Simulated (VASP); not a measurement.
# Hf3Ti: structure and properties in VASP

Wanted: the relaxed cell of Hf3Ti and its properties. The steps: rough relaxation of the start cell, full relaxation (PBEsol), density, ELF and potential (PBEsol), band structure (PBEsol), total and projected DOS (PBEsol), band structure (PBEsol + SOC) and electric field gradients (PBEsol). The cell is invented: other elements were put on sites of a known structure type. It may not be a known or stable phase.

Calculated with VASP 6.6.1; PBEsol; plane waves and PAW (Hf_pv, Ti_sv), in the first sound run; inputs show where later runs differ.

Report form: the programs' logs are mostly left out.

### 1. Starting point

Before any relaxation, the start is as follows. Symmetry: P-6m2, No. 187, hexagonal system. The conventional cell has a = 3.007 Å, b = 3.007 Å, c = 7.566 Å, α = 90.00°, β = 90.00°, γ = 120.00°. Nearest to Hf lie 12 Hf at 2.88 to 3.01 Å. Hf has 3 Ti at 2.29 Å and 3 Hf at 2.88 Å nearest. Nearest to Ti lie 6 Hf at 2.29 Å. Farther neighbours are not listed.

As a file:

```xyz
4
Lattice="3.0070 0.0000 0.0000 -1.5035 2.6041 0.0000 0.0000 0.0000 7.5657" Properties=species:S:1:pos:R:3 pbc="T T T"
Hf    0.0000    1.7361    3.7828
Hf    0.0000    0.0000    6.0777
Hf    0.0000    0.0000    1.4880
Ti    0.0000    1.7361    0.0000
```

### 2. Rough relaxation of the start cell

The start is only an estimate, so a cheap relaxation brings it near a minimum before any careful run. PBEsol restores the gradient expansion of exchange and is tuned for the cells of solids.

INCAR reads:

```
SYSTEM = Hf3Ti
PREC = Normal
ENCUT = 400
EDIFF = 1E-05
NELM = 60
ISMEAR = 1
SIGMA = 0.2
LREAL = .FALSE.
ALGO = Fast
GGA = PS
NBANDS = 27
LORBIT = 11
LWAVE = .FALSE.
LCHARG = .FALSE.
KPAR = 2
IBRION = 2
NSW = 40
ISIF = 3
EDIFFG = -0.04
```

POSCAR reads:

```
Hf3Ti
1.0
    3.0069887300      0.0000000000      0.0000000000
   -1.5034943600      2.6041286300      0.0000000000
    0.0000000000      0.0000000000      7.5656822100
Hf Ti
3 1
Direct
    0.3333333300      0.6666666700      0.5000000000
    0.0000000000      0.0000000000      0.8033263700
    0.0000000000      0.0000000000      0.1966736300
    0.3333333300      0.6666666700      0.0000000000
```

KPOINTS reads:

```
Automatic mesh
0
Gamma
6 6 2
0 0 0
```

PAW data sets: Hf_pv and Ti_sv (PBE family, release 64).

The run is started by

```console
> mpirun -np 2 vasp_std
```

Run time: 36 s. Hardware: 2 MPI ranks of Intel Xeon 6975P-C (Granite Rapids), shared host; peak memory 0.27 GiB; 70 s of CPU time.

The k-mesh is coarse for a metal. Harder data sets than Hf_pv exist (the GW ones), and pressures, volumes and forces can shift noticeably with them. This relaxation is a rough one on cheap settings, only to bring the start near its minimum. The PAW data sets were made with PBE, which is usual practice but a small mismatch for other functionals. After so large a change of volume the plane waves of the start cell no longer fit, so the final stress carries a basis-set error. The run keeps the 12 symmetry operations of its start, so it cannot find a distortion of lower symmetry.

Step by step:

| step | energy less that of the first step (eV) | largest force (eV/Å) | pressure (GPa) | volume (Å³) |
| --- | --- | --- | --- | --- |
| 1 | 0.0000 | 6.3034 | 65.75 | 59.24 |
| 2 | -0.4970 | 0.2650 | -24.46 | 127.97 |
| 3 | -5.1799 | 1.6330 | -5.19 | 87.03 |
| 4 | -5.1864 | 1.6845 | -3.32 | 85.76 |
| 5 | -5.8332 | 1.0807 | -1.82 | 83.25 |
| 6 | -6.1403 | 0.1053 | 1.56 | 80.22 |
| 7 | -6.1430 | 0.0189 | 2.11 | 79.85 |
| 8 | -6.1418 | 0.0602 | -2.48 | 83.00 |
| 9 | -6.1546 | 0.0280 | -0.13 | 81.42 |

```csv
cell as run,before,after,change
a (Å),3.007,3.106,+3.3 %
b (Å),3.007,3.106,+3.3 %
c (Å),7.566,9.745,+28.8 %
volume (Å³/atom),14.81,20.35,+37.4 %
```

The atoms that moved most (Å, as changes of fractional coordinates times the final cell):

```csv
atom,dx,dy,dz,length
Hf3,0.000,0.000,0.431,0.431
Hf2,0.000,0.000,-0.431,0.431
```

The relaxed structure:

```
Hf Ti
1.0
     3.10592    0.00000    0.00000
    -1.55296    2.68980    0.00000
     0.00000    0.00000    9.74533
Hf Ti
3 1
Direct
  0.33333 0.66667 0.50000
  0.00000 0.00000 0.75907
  0.00000 0.00000 0.24093
  0.33333 0.66667 0.00000
```

This step gave:

- electrons: 42
- bands: 27
- irreducible k-points: 14
- symmetry operations: 12
- free energy (TOTEN): -39.60 eV
- energy at zero smearing: -39.59 eV
- Fermi energy: 5.796 eV
- pressure: -0.1342 GPa
- metallic: yes
- SCF cycles over all ionic steps: 252

It ends with a largest force of 0.028 eV/Å and a pressure of -0.13 GPa.

### 3. Full relaxation (PBEsol)

Properties are meant for the cell that this level of theory prefers, so cell and atoms are relaxed first (ISIF = 3) until forces and stress are small; EDIFFG sets the threshold.

INCAR reads:

```
SYSTEM = Hf3Ti
PREC = Accurate
ENCUT = 400
EDIFF = 1E-06
NELM = 100
ISMEAR = 1
SIGMA = 0.2
LREAL = .FALSE.
ALGO = Normal
GGA = PS
NBANDS = 27
LORBIT = 11
LWAVE = .FALSE.
LCHARG = .FALSE.
KPAR = 2
IBRION = 2
NSW = 60
ISIF = 3
EDIFFG = -0.01
```

POSCAR reads:

```
Hf3Ti
1.0
    3.1059188018      0.0000000000      0.0000000000
   -1.5529593958      2.6898045854      0.0000000000
    0.0000000000      0.0000000000      9.7453251750
Hf Ti
3 1
Direct
    0.3333333300      0.6666666700      0.5000000000
    0.0000000000      0.0000000000      0.7590674115
    0.0000000000      0.0000000000      0.2409325885
    0.3333333300      0.6666666700      0.0000000000
```

KPOINTS reads:

```
Automatic mesh
0
Gamma
7 7 2
0 0 0
```

The run is started by

```console
> mpirun -np 2 vasp_std
```

It took 43 s on 2 MPI ranks; peak memory 0.33 GiB; 85 s of CPU time.

Relaxation path:

```
step  energy less that of the first step (eV)  largest force (eV/Å)  pressure (GPa)  volume (Å³)
   1                                   0.0000                0.0377            0.28        81.42
   2                                  -0.0009                0.0248           -0.34        81.84
   3                                  -0.0009                0.0268           -0.26        81.79
   4                                  -0.0013                0.0134           -0.01        81.61
   5                                  -0.0013                0.0150            0.00        81.62
   6                                  -0.0013                0.0156           -0.01        81.63
   7                                  -0.0013                0.0152           -0.02        81.63
   8                                  -0.0014                0.0107           -0.01        81.61
   9                                  -0.0013                0.0019            0.08        81.55
  10                                  -0.0014                0.0062            0.11        81.58
  11                                  -0.0014                0.0068            0.05        81.59
  12                                  -0.0014                0.0039            0.02        81.61
```

```
conventional cell, symmetrised  before  after  change
                         a (Å)   3.106  3.101  -0.2 %
                         b (Å)   3.106  3.101  -0.2 %
                         c (Å)   9.745  9.802  +0.6 %
              volume (Å³/atom)   20.35  20.40  +0.2 %
```

The relaxed structure:

```
Hf Ti
1.0
     3.10076    0.00000    0.00000
    -1.55038    2.68534    0.00000
     0.00000    0.00000    9.80151
Hf Ti
3 1
Direct
  0.33333 0.66667 0.50000
  0.00000 0.00000 0.75960
  0.00000 0.00000 0.24040
  0.33333 0.66667 0.00000
```

Numbers from this step:

```yaml
irreducible_k_points: 16
free_energy_toten: -39.70 eV
energy_at_zero_smearing: -39.70 eV
fermi_energy: 5.795 eV
pressure: 0.01857 GPa
scf_cycles_over_all_ionic_steps: 98
```

It ends with a largest force of 0.004 eV/Å and a pressure of 0.02 GPa.

### 4. Density, ELF and potential (PBEsol)

A single point on the relaxed cell gives a clean self-consistent state, with density, ELF and potential written out.

Changes to INCAR since step 3:

```diff
@@ -13,7 +13,5 @@
 LWAVE = .FALSE.
-LCHARG = .FALSE.
-KPAR = 2
-IBRION = 2
-NSW = 60
-ISIF = 3
-EDIFFG = -0.01
+LCHARG = .TRUE.
+ISIF = 2
+LELF = .TRUE.
+LVHAR = .TRUE.
```

POSCAR reads:

```
Hf3Ti
1.0
    3.1007638671      0.0000000000      0.0000000000
   -1.5503819285      2.6853402810      0.0000000000
    0.0000000000      0.0000000000      9.8015148450
Hf Ti
3 1
Direct
    0.3333333300      0.6666666700      0.5000000000
    0.0000000000      0.0000000000      0.7596028180
    0.0000000000      0.0000000000      0.2403971820
    0.3333333300      0.6666666700      0.0000000000
```

KPOINTS is that of step 3.

The run is started by

```console
> mpirun -np 2 vasp_std
```

Elapsed: 12 s, on 2 MPI ranks; peak memory 0.27 GiB.

Numbers from this step:

```yaml
scf_cycles: 27
bands: 28
pressure: 0.07030 GPa
```

Valence electrons inside each PAW sphere by angular momentum. Sphere charges, by row:

```
atom  s (e)  p (e)  d (e)  tot (e)
 Hf1  0.407  6.406  1.628    8.441
 Hf2  0.411  6.416  1.624     8.45
 Hf3  0.411  6.416  1.624     8.45
 Ti4  2.234  6.112  1.863    10.21
```

Valence density in the ac plane at fractional y = 0.667, with atoms of Hf and Ti within 0.2 Å of it. It is the smooth field of the valence electrons, not physical close to the nuclei.

Ten steps, logarithmic in the rise over the least value, from '_' (0 e/Å³) to '@' (13 e/Å³), each cell a mean:
```
..--++##%%@@@@%%**==::__________
__..::==++++++++--::____________
______..........________________
________________________......__
......____________......::::::::
::......________......::--------
....______________....::::::::::
________________________........
__________....__________________
____..::--------::..____________
..::==++********++--::..________
::==++**######****++--..______..
::--++************==--..________
__..--==++++++====::..__________
______....::::....______________
________________________________
..____________________....::::..
::....____________....::--------
::......________......::--------
....________________......::::..
__________....__________________
____..::------::....____________
__::==++######**++--..__________
..--**%%@@@@@@@@##++::..________
```
Columns run along a (3.1 Å), rows up along c (9.8 Å). Atoms in or near the plane, at fractional coordinates: Hf at (0.33, 0.50), Ti at (0.33, 0.00).

Electrostatic potential energy in the ac plane at fractional y = 0.667, with atoms of Hf and Ti within 0.2 Å of it. With pseudopotentials it is smooth inside the atoms' cores, unlike the true potential.

Ten even steps from '_' (-50 eV) to '@' (1 eV), each cell a mean:
```
%%**::____________==##@@@@@@@@@@
@@%%##++--::--==++##@@@@@@@@@@@@
@@@@@@@@%%%%%%@@@@@@@@@@@@@@@@@@
@@@@@@@@@@@@@@@@@@@@@@@@%%%%%%%%
%%%%@@@@@@@@@@@@@@@@%%%%########
##%%%%@@@@@@@@@@@@%%%%##########
%%%%@@@@@@@@@@@@@@@@%%##########
@@@@@@@@@@@@@@@@@@@@@@%%%%%%%%%%
@@@@@@@@@@@@@@@@@@@@@@@@@@@@@@@@
@@%%%%############%%%%@@@@@@@@@@
%%##****++++++****####%%@@@@@@@@
##****++======++++**##%%%%@@@@%%
####**++++++++++****##%%@@@@@@%%
%%%%##**********####%%@@@@@@@@@@
@@@@%%%%%%%%%%%%%%@@@@@@@@@@@@@@
@@@@@@@@@@@@@@@@@@@@@@@@@@@@@@@@
%%@@@@@@@@@@@@@@@@@@%%%%%%%%%%%%
##%%@@@@@@@@@@@@@@%%%%##########
##%%@@@@@@@@@@@@@@%%%%##########
%%@@@@@@@@@@@@@@@@@@%%%%%%%%%%%%
@@@@@@@@@@@@@@@@@@@@@@@@@@@@@@@@
@@@@%%####****##%%@@@@@@@@@@@@@@
@@##++::..____..--++%%@@@@@@@@@@
%%++..____________--**%%@@@@@@@@
```
Columns run along a (3.1 Å; values clipped at the 3rd and 97th percentile), rows up along c (9.8 Å). Atoms in or near the plane, at fractional coordinates: Hf at (0.33, 0.50), Ti at (0.33, 0.00).

ELF in the ac plane at fractional y = 0.667, with atoms of Hf and Ti within 0.2 Å of it. It is the smooth field of the valence electrons, not physical close to the nuclei.

Ten even steps from '_' (0.01) to '@' (0.96), each cell a mean:
```
....--**%%@@@@##++::....::----..
......::--------::....::--====--
--::::::::::::::::::::----------
::::==++******++==--::::........
::::--++**####**==::..::::::::::
::::::==**####**--::::::--==----
::::::==**####**==::..::::----::
::::--++******++==--::..........
--------------------------------
::....::--====--::....::======--
..::====------====--::..::----::
::====::______..--++--::..::::..
::--==--..__..::====--..::--::..
....--==========--::....--====::
--::::::::----::::::::--======--
::----==++++++====----::::::::::
..::--++**####**==::......::::..
::::::==**####**--::..::--------
::::::==**####**==::::::--------
..::--++**####**++--::....::::..
::------========------::::::::::
::......::::::::......::======--
....::--++****++--......--====::
..::==##@@@@@@@@**--......----..
```
Columns run along a (3.1 Å), rows up along c (9.8 Å). Atoms in or near the plane, at fractional coordinates: Hf at (0.33, 0.50), Ti at (0.33, 0.00).

In this run the pressure is 0.07 GPa, small enough to go on.

### 5. Band structure (PBEsol)

Levels along the symmetry lines show where the bands peak and cross; KPOINTS_OPT computes them in the converged potential.

INCAR reads:

```
SYSTEM = Hf3Ti
PREC = Accurate
ENCUT = 400
EDIFF = 1E-06
NELM = 100
ISMEAR = 1
SIGMA = 0.2
LREAL = .FALSE.
ALGO = Normal
GGA = PS
NBANDS = 35
LORBIT = 11
LWAVE = .FALSE.
LCHARG = .FALSE.
KPAR = 2
```

POSCAR is that of step 4.

KPOINTS is that of step 4.

KPOINTS_OPT reads:

```
Line mode
16
Line-mode
Reciprocal
  0.00000000   0.00000000   0.00000000 GAMMA
  0.50000000   0.00000000   0.00000000 M

  0.50000000   0.00000000   0.00000000 M
  0.33333333   0.33333333   0.00000000 K

  0.33333333   0.33333333   0.00000000 K
  0.00000000   0.00000000   0.00000000 GAMMA

  0.00000000   0.00000000   0.00000000 GAMMA
  0.00000000   0.00000000   0.50000000 A

  0.00000000   0.00000000   0.50000000 A
  0.50000000   0.00000000   0.50000000 L

  0.50000000   0.00000000   0.50000000 L
  0.33333333   0.33333333   0.50000000 H

  0.33333333   0.33333333   0.50000000 H
  0.00000000   0.00000000   0.50000000 A

  0.50000000   0.00000000   0.50000000 L
  0.50000000   0.00000000   0.00000000 M

  0.33333333   0.33333333   0.00000000 K
  0.33333333   0.33333333   0.50000000 H
```

The run is started by

```console
> mpirun -np 2 vasp_std
```

Elapsed: 45 s, on 2 MPI ranks; peak memory 0.37 GiB.

Spin-orbit coupling is off here; with elements this heavy it splits and shifts levels by tenths of an eV or more.

This step gave:

* SCF cycles: 28
* bands: 35
* pressure: -0.05230 GPa

The electronic bands at the labelled points (eV, zero at the Fermi level; # counts the bands kept):

| point | #5 | #6 | #7 | #8 | #9 | #10 | #11 | #12 |
| --- | --- | --- | --- | --- | --- | --- | --- | --- |
| Γ | -0.03 | 0.05 | 0.54 | 0.54 | 0.77 | 0.77 | 0.89 | 1.17 |
| 0.47 of the way | -0.98 | -0.74 | -0.68 | -0.54 | 0.37 | 0.54 | 0.76 | 0.93 |
| M | -2.30 | -1.09 | -1.06 | -0.71 | 0.45 | 0.74 | 1.08 | 1.49 |
| 0.47 of the way | -2.21 | -1.07 | -0.84 | -0.78 | 0.11 | 0.14 | 0.38 | 0.61 |
| K | -1.62 | -1.60 | -1.46 | -1.40 | -0.24 | -0.17 | 0.23 | 0.24 |
| 0.53 of the way | -1.21 | -0.96 | -0.79 | -0.77 | 0.15 | 0.29 | 0.66 | 0.67 |
| Γ | -0.03 | 0.05 | 0.54 | 0.54 | 0.77 | 0.77 | 0.89 | 1.17 |
| 0.53 of the way | -0.14 | 0.33 | 0.53 | 0.53 | 0.68 | 0.75 | 0.75 | 1.07 |
| A | -0.08 | 0.28 | 0.53 | 0.53 | 0.73 | 0.73 | 0.80 | 0.83 |
| 0.53 of the way | -1.53 | -1.35 | -0.54 | -0.48 | 0.27 | 0.40 | 0.88 | 1.07 |
| L | -1.48 | -1.46 | -1.33 | -1.10 | 0.61 | 0.99 | 1.17 | 1.38 |
| 0.53 of the way | -1.47 | -1.36 | -1.28 | -1.20 | -0.03 | 0.13 | 0.51 | 0.65 |
| H | -1.60 | -1.58 | -1.48 | -1.35 | -0.08 | -0.02 | 0.02 | 0.03 |
| 0.47 of the way | -1.46 | -1.42 | -1.02 | -0.94 | 0.24 | 0.36 | 0.76 | 0.83 |
| A | -0.08 | 0.28 | 0.53 | 0.53 | 0.73 | 0.73 | 0.80 | 0.83 |
| jump to L | -1.48 | -1.46 | -1.33 | -1.10 | 0.61 | 0.99 | 1.17 | 1.38 |
| 0.47 of the way | -1.94 | -1.36 | -0.98 | -0.97 | 0.53 | 0.93 | 1.04 | 1.39 |
| M | -2.30 | -1.09 | -1.06 | -0.71 | 0.45 | 0.74 | 1.08 | 1.49 |
| jump to K | -1.62 | -1.60 | -1.46 | -1.40 | -0.24 | -0.17 | 0.23 | 0.24 |
| 0.47 of the way | -1.63 | -1.60 | -1.48 | -1.37 | -0.19 | -0.13 | 0.17 | 0.17 |
| H | -1.60 | -1.58 | -1.48 | -1.35 | -0.08 | -0.02 | 0.02 | 0.03 |

Of the projections kept (Hf, Ti), the largest for each band there; the rest of the weight can lie on other orbitals:

| point | #5 | #6 | #7 | #8 | #9 | #10 | #11 | #12 |
| --- | --- | --- | --- | --- | --- | --- | --- | --- |
| Γ | Hf 0.58 | Hf 0.99 | Ti 0.89 | Ti 0.89 | Hf 0.56 | Hf 0.56 | Hf 0.84 | Hf 0.61 |
| M | Hf 0.76 | Hf 0.81 | Ti 0.53 | Hf 0.86 | Ti 0.61 | Hf 0.68 | Hf 0.51 | Hf 0.94 |
| K | Hf 0.65 | Hf 0.61 | Hf 0.90 | Hf 0.68 | Hf 0.63 | Hf 0.97 | Ti 0.55 | Hf 0.95 |
| Γ | Hf 0.58 | Hf 0.99 | Ti 0.89 | Ti 0.89 | Hf 0.56 | Hf 0.56 | Hf 0.84 | Hf 0.61 |
| A | Hf 0.79 | Hf 0.90 | Ti 0.85 | Ti 0.85 | Hf 0.59 | Hf 0.59 | Hf 0.96 | Ti 0.60 |
| L | Hf 0.93 | Hf 0.67 | Hf 0.63 | Hf 0.56 | Ti 0.76 | Ti 0.62 | Hf 0.99 | Hf 0.91 |

There is no gap at this level.

### 6. Total and projected DOS (PBEsol)

A density of states needs more k-points than a total energy; ISMEAR = -5 takes tetrahedra, and LORBIT projects the states on the PAW spheres. The mesh is finer than in the run before.

Changes to INCAR since step 5:

```diff
@@ -5,3 +5,3 @@
 NELM = 100
-ISMEAR = 1
+ISMEAR = -5
 SIGMA = 0.2
@@ -15 +15,2 @@
 KPAR = 2
+NEDOS = 2001
```

POSCAR is that of step 5.

KPOINTS reads:

```
Automatic mesh
0
Gamma
11 11 3
0 0 0
```

The run is started by

```console
> mpirun -np 2 vasp_std
```

Elapsed: 29 s, on 2 MPI ranks; peak memory 0.37 GiB.

With tetrahedra the forces and stress of a metal are not exact derivatives of the energy.

This step gave:

* SCF cycles: 30
* irreducible k-points: 32
* free energy (TOTEN): -39.71 eV
* Fermi energy: 5.728 eV
* pressure: -0.2211 GPa
* DOS at the Fermi level: 3.041 states/eV/cell

The density of states has structure finer than the step of the table below, so its rows give means over 0.5 eV, whole bins alone (the curve runs from -12.0 to 0.961 eV). Peaks (eV: height): total -2.01: 4.57, -1.30: 6.14, -0.66: 9.31, 0.25: 8.16; Hf d -1.72: 1.72, -1.30: 2.34, -0.66: 3.31, 0.25: 3.13; Ti d -2.01: 0.717, -0.66: 1.76, 0.54: 2.40; Hf p -1.72: 0.409, -0.66: 1.23, 0.25: 0.784; Hf s -3.56: 0.497, 0.82: 0.0955.

States under -12.0 eV and over 1.0 eV are left out. Table of density of states by energy, zero at the Fermi level; means over each step; values in states/eV/cell:

| energy (eV) | total | Hf d | Ti d | Hf p | Hf s | Ti p | Ti s |
| --- | --- | --- | --- | --- | --- | --- | --- |
| -8.0 | 0 | 0 | 0 | 0 | 0 | 0 | 0 |
| -7.5 | 0.00103 | 0 | 0 | 5.5e-6 | 3.9e-4 | 0 | 4.0e-5 |
| -7.0 | 0.167 | 6.2e-5 | 1.4e-4 | 0.00432 | 0.0647 | 5.4e-4 | 0.00462 |
| -6.5 | 0.249 | 0.00114 | 4.0e-4 | 0.0118 | 0.0930 | 0.00106 | 0.00683 |
| -6.0 | 0.380 | 0.00550 | 9.9e-4 | 0.0262 | 0.129 | 0.00250 | 0.0138 |
| -5.5 | 0.554 | 0.0141 | 0.00228 | 0.0469 | 0.178 | 0.00528 | 0.0197 |
| -5.0 | 0.653 | 0.0289 | 0.00504 | 0.0668 | 0.194 | 0.00718 | 0.0224 |
| -4.5 | 0.920 | 0.0777 | 0.0110 | 0.1000 | 0.243 | 0.0106 | 0.0315 |
| -4.0 | 1.38 | 0.196 | 0.0272 | 0.145 | 0.315 | 0.0164 | 0.0411 |
| -3.5 | 2.51 | 0.612 | 0.0897 | 0.195 | 0.427 | 0.0256 | 0.0617 |
| -3.0 | 2.99 | 0.849 | 0.156 | 0.239 | 0.339 | 0.0335 | 0.0977 |
| -2.5 | 3.36 | 1.12 | 0.296 | 0.238 | 0.202 | 0.0401 | 0.0941 |
| -2.0 | 3.74 | 1.35 | 0.503 | 0.284 | 0.108 | 0.0493 | 0.0451 |
| -1.5 | 3.62 | 1.38 | 0.553 | 0.375 | 0.0383 | 0.0527 | 0.0130 |
| -1.0 | 5.88 | 2.13 | 1.03 | 0.702 | 0.0570 | 0.0959 | 0.0183 |
| -0.5 | 4.06 | 1.49 | 0.789 | 0.487 | 0.0222 | 0.0496 | 0.0101 |
| 0.0 | 3.83 | 1.40 | 0.859 | 0.465 | 0.0212 | 0.0553 | 0.00569 |
| 0.5 | 7.48 | 2.76 | 2.06 | 0.683 | 0.0506 | 0.0911 | 0.0144 |

The finer mesh and the other smearing move the Fermi level by -0.07 eV from the 7×7×2 run, one measure of the sampling error in the zero of the bands above. Of the states within 0.3 eV of the Fermi level, the largest shares in the PAW spheres are Hf d 37 %, Ti d 23 % and Hf p 12 %. The rest lies in smaller channels or between the spheres.

(Part 1 of 2 ends here.)

[Lines on the potential files, build, host, timing and source positions are cut from VASP's logs without a mark.]

[Logs are printed without paths, hosts, clocks, repeated set-up lines and the standing remarks that a program may print on its own settings, such as how far it seeks lower states.]

[Hosts, paths, dates, database ids (printed as entryN), source tags and the programs' standing remarks are cut or masked in the printed files.]

[A measured line is paired with the nearest computed mode of its activity, which favours agreement.]

[In band tables of VASP the shares of atoms and orbitals are scaled to a sum of 1 inside the atoms' spheres.]
